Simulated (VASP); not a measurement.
The cell holds one Zn (hcp) (1 0 -1 0) slab, with vacuum along c, ions free to move until forces fall under 0.03 eV/Å, no reconstruction beyond this cell, dipole correction on.

Consider the following.

```
Zn
1.0
    4.86525     0.00000     0.00000
    0.00000     2.67745     0.00000
    0.00000     0.00000    24.37339
Zn
8
Cartesian
  1.21631   1.33873   8.61069
  3.64894   0.00000   8.54998
  1.21631   0.00000  11.02377
  3.64894   1.33873  10.96619
  1.21631   1.33873  13.40720
  3.64894   0.00000  13.34962
  1.21631   0.00000  15.82341
  3.64894   1.33873  15.76270
```

All values below come from PBE GGA, VASP's PBE PAW potentials (set 64) (plane waves; VASP). Numerical set-up: 400 eV cut-off, 6×10×1 Γ-centred mesh, first-order Methfessel-Paxton smearing of 0.10 eV, potentials Zn.

Slab and bulk use different k-meshes, so the surface energy is good to a few per cent at best.

surface energy: 0.49 J/m²
work function: 4.21 eV
band gap (on the k-mesh): none (metal, semimetal or under 0.01 eV)

The cell is a thin slab with vacuum, built from Zn (hcp): (100) face.
